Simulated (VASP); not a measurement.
Here is the system:

```xyz
2
Lattice="1.3589 -2.3537 0.0000 1.3589 2.3537 0.0000 0.0000 0.0000 4.3536" Properties=species:S:1:pos:R:3 pbc="T T T"
Tc     1.3589     0.7846     1.0884
Tc     1.3589    -0.7846     3.2652
```

These are PBEsol GGA, VASP's PBE PAW potentials (set 64) (plane waves; VASP) values and carry that method's errors. Settings: 480 eV cut-off, 18×18×10 Γ-centred mesh, first-order Methfessel-Paxton smearing of 0.10 eV, potentials Tc_pv.

Each row applies one change to this cell, which was relaxed at other settings and keeps the small stress of the first row; at a fixed cut-off the stress holds a Pulay part, so it need not integrate to ΔE exactly. Stress is in GPa, positive when the cell is compressed.

```
change                      ΔE (meV/atom)     σxx     σyy     σzz  largest shear component, with its sign (GPa)  largest force (eV/Å)
--------------------------  -------------  ------  ------  ------  --------------------------------------------  --------------------
none                                  0.0    0.91    0.91    0.35                                          0.00                 0.000
isotropic strain of +0.5 %            1.6   -3.91   -3.91   -4.49                                          0.00                 0.000
isotropic strain of -0.5 %            4.9    6.09    6.09    5.55                                          0.00                 0.000
isotropic strain of +1.0 %            9.4   -8.39   -8.39   -8.99                                          0.00                 0.000
isotropic strain of -1.0 %           16.6   11.65   11.65   11.13                                          0.00                 0.000
isotropic strain of +1.5 %           23.1  -12.54  -12.54  -13.18                                          0.00                 0.000
isotropic strain of -1.5 %           35.6   17.61   17.61   17.11                                          0.00                 0.000
isotropic strain of +2.0 %           42.3  -16.39  -16.39  -17.08                                          0.00                 0.000
isotropic strain of -2.0 %           62.2   23.99   23.99   23.51                                          0.00                 0.000
isotropic strain of +2.5 %           66.8  -19.95  -19.95  -20.69                                          0.00                 0.000
isotropic strain of -2.5 %           96.7   30.82   30.82   30.38                                          0.00                 0.000
isotropic strain of +3.0 %           96.3  -23.24  -23.24  -24.03                                          0.00                 0.000
isotropic strain of -3.0 %          139.6   38.13   38.13   37.72                                          0.00                 0.000
```

Failed runs are left out, and for metals the shear rows, which the mesh's noise covers.

The compound is Tc in the hcp structure.
